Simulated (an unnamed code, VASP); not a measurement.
# W5Se (W(100), 5 layers, one monolayer of Se on hollow sites) in two plane-wave programs, part 2 of 2

Aim: how closely do two programs agree when they are given the same cell, functional and k mesh? Of the first pair: The structure shown is the start of the unnamed-code relaxation below; VASP solves that cell, so the two are compared at the walk's first step.

VASP 6.6.1 and the unnamed code.

So far: Set-up; the unnamed code: relaxation, PBE; VASP: single point, PBE, start cell, pair 1.

**4. Side by side**

Known differences besides the potentials themselves: the data sets hold 86 valence electrons in the unnamed code (on its default PAW (the set named soft_2) files) and 36 in VASP; the cutoff is 420 eV in the unnamed code and 520 eV in VASP. Total energies have different zeros and are not compared.

Forces (eV/Å; atoms numbered as in POSCAR):

| atom | unnamed code x, y, z | VASP x, y, z |
| --- | --- | --- |
| W1 | 0.000, 0.000, 1.425 | 0.000, 0.000, 1.658 |
| W2 | 0.000, 0.000, -1.584 | 0.000, 0.000, -1.606 |
| W3 | 0.000, 0.000, 0.297 | 0.000, 0.000, 0.296 |
| W4 | 0.000, 0.000, -0.328 | 0.000, 0.000, -0.315 |
| W5 | 0.000, 0.000, 1.689 | 0.000, 0.000, 1.514 |
| Se6 | 0.000, 0.000, -1.499 | 0.000, 0.000, -1.546 |

The forces differ by 70 meV/Å r.m.s., which is 9.3 % of the r.m.s. force of 0.753 eV/Å (both taken over all components). Where the cell holds vacuum, a pressure given here is an average over it and none of the material.

**5. The unnamed code: relaxation, PBE**

This run makes the geometry at which the two programs are then compared.

The structure compared here is the end of the unnamed-code relaxation.

This is the run of step 2 again, met here at its other cell.

**6. VASP: single point, PBE, relaxed atoms in a fixed cell, pair 2**

The same cell, functional, mesh and smearing now go to VASP, with its own data sets.

The input, INCAR:

```
SYSTEM = W5Se
PREC = Accurate
ENCUT = 520
EDIFF = 1E-06
NELM = 120
ISMEAR = -1
SIGMA = 0.1
LREAL = .FALSE.
ALGO = Normal
GGA = PE
NBANDS = 24
LASPH = .TRUE.
LORBIT = 11
LWAVE = .FALSE.
LCHARG = .FALSE.
ISIF = 2
LDIPOL = .TRUE.
IDIPOL = 3
DIPOL = 0.5 0.5 0.484
LVHAR = .TRUE.
GGA_COMPAT = .FALSE.
NELMDL = -8
KPAR = 2
```

The input, POSCAR:

```
W5Se
1.0
    3.1600000000      0.0000000000      0.0000000000
    0.0000000000      3.1600000000      0.0000000000
    0.0000000000      0.0000000000     25.3200000000
W Se
5 1
Direct
    0.0000000000      0.0000000000      0.3278041074
    0.5000000000      0.5000000000      0.3902053712
    0.0000000000      0.0000000000      0.4526066351
    0.5000000000      0.5000000000      0.5136541006
    0.0000000000      0.0000000000      0.5795769543
    0.5000000000      0.5000000000      0.6375920174
```

The input, KPOINTS:

```
Automatic mesh
0
Gamma
8 8 1
0 0 0
```

PAW data sets: W and Se (PBE family, release 64).

Command:

```bash
mpirun -np 2 vasp_std
```

Numbers of over 12 decimals in the logs are rounded to 6 here.

Output:

```text
[... set-up lines as in an earlier step ...]
 entering main loop
       N       E                     dE             d eps       ncg     rms          rms(c)
DAV:   1     0.203107653227E+03    0.20311E+03   -0.13621E+04   720   0.119E+03
DAV:   2    -0.452247825869E+02   -0.24833E+03   -0.23557E+03  1080   0.259E+02
DAV:   3    -0.690828164572E+02   -0.23858E+02   -0.22949E+02   976   0.756E+01
DAV:   4    -0.703057985143E+02   -0.12230E+01   -0.11969E+01  1072   0.167E+01
[...]
DAV:  34    -0.658241814457E+02   -0.20792E-05   -0.12822E-07   512   0.141E-03    0.513E-04
DAV:  35    -0.658241825356E+02   -0.10899E-05   -0.91081E-08   472   0.103E-03    0.308E-04
DAV:  36    -0.658241829754E+02   -0.43975E-06   -0.32730E-08   448   0.742E-04
   1 F= -.65824183E+02 E0= -.65739791E+02  d E =-.168784E+00
```

Hardware: 2 MPI ranks of Intel Xeon Platinum 8488C (Sapphire Rapids), shared host.

From OUTCAR (step 6):

```text
  Total       -4.1807714     -4.1807714     -3.1937942      0.0000000      0.0000000      0.0000000
  in kB      -26.4928777    -26.4928777    -20.2385614      0.0000000      0.0000000      0.0000000
  external PRESSURE =     -24.4081056 kB  Pullay stress =       0.0000000 kB

 POSITION                                       TOTAL-FORCE (eV/Angst)
 -----------------------------------------------------------------------------------
      0.00000      0.00000      8.30000         0.000000     -0.000000      1.673738
      1.58000      1.58000      9.88000         0.000000      0.000000     -1.809310
      0.00000      0.00000     11.46000         0.000000     -0.000000      0.361770
      1.58000      1.58000     13.00572         0.000000     -0.000000     -0.047542
      0.00000      0.00000     14.67489         0.000000     -0.000000     -0.129714
      1.58000      1.58000     16.14383         0.000000      0.000000     -0.048941
 -----------------------------------------------------------------------------------
    total drift:                                0.000000      0.000000     -0.000008

  FREE ENERGIE OF THE ION-ELECTRON SYSTEM (eV)
  ---------------------------------------------------
  free  energy   TOTEN  =       -65.8241829754 eV

  energy  without entropy=      -65.6553992176  energy(sigma->0) =      -65.73979110

[... 2 parts as in an earlier step ...]

[... 1 further part left out ...]
[key lines of the parts left out:]
E-fermi :   0.2785
```

**7. Comparison**

What differs besides the data sets and the points named for the pairs above, as far as they apply: the data sets hold 86 valence electrons in the unnamed code (on its default PAW (the set named soft_2) files) and 36 in VASP. Total energies have different zeros and are not compared.

Both answers:

```
                                   quantity  unnamed  VASP  difference
 work function, lower of the two faces (eV)    4.26  4.28       -0.02
work function, higher of the two faces (eV)    4.54  4.55        0.00
```

Forces (eV/Å; atoms numbered as in POSCAR):

| atom | unnamed code x, y, z | VASP x, y, z |
| --- | --- | --- |
| W1 | 0.000, 0.000, 1.442 | 0.000, 0.000, 1.674 |
| W2 | 0.000, 0.000, -1.784 | 0.000, 0.000, -1.809 |
| W3 | 0.000, 0.000, 0.340 | 0.000, 0.000, 0.362 |
| W4 | 0.000, 0.000, 0.007 | 0.000, 0.000, -0.048 |
| W5 | 0.000, 0.000, -0.004 | 0.000, 0.000, -0.130 |
| Se6 | 0.000, 0.000, 0.000 | 0.000, 0.000, -0.049 |

The forces differ by 65 meV/Å r.m.s., which is 11.1 % of the r.m.s. force of 0.588 eV/Å (both taken over all components). Where the cell holds vacuum, a pressure given here is an average over it and none of the material.

**8. Summary of results**

| Quantity | Value |
| --- | --- |
| r.m.s. force difference (single point, PBE, start cell, pair 1) | 9.3 % of the r.m.s. force |
| r.m.s. force difference (single point, PBE, relaxed atoms in a fixed cell, pair 2) | 11 % of the r.m.s. force |

In words: The r.m.s. force difference is 11 % of the r.m.s. force (single point, PBE, relaxed atoms in a fixed cell, pair 2), beyond the 3 % picked in this series as the mark of a large difference. The data sets hold unlike numbers of valence electrons (86 in the unnamed code and 36 in VASP), so part of the differences may come from the potentials. What causes the difference of the single point, PBE, start cell, pair 1 pair stays open here. What causes the difference of the single point, PBE, relaxed atoms in a fixed cell, pair 2 pair stays open here. Such differences can come from data sets, numerical settings and the points named under the comparisons, not from the functional's error against experiment.

[Lines on the potential files, build, host, timing and source positions are cut from VASP's logs without a mark.]

[Logs are printed without paths, hosts, clocks, repeated set-up lines and the standing remarks that a program may print on its own settings, such as how far it seeks lower states.]

[Hosts, paths, dates, database ids (printed as entryN), source tags and the programs' standing remarks are cut or masked in the printed files.]

[VASP runs that did not converge can be left out without a line of their own.]
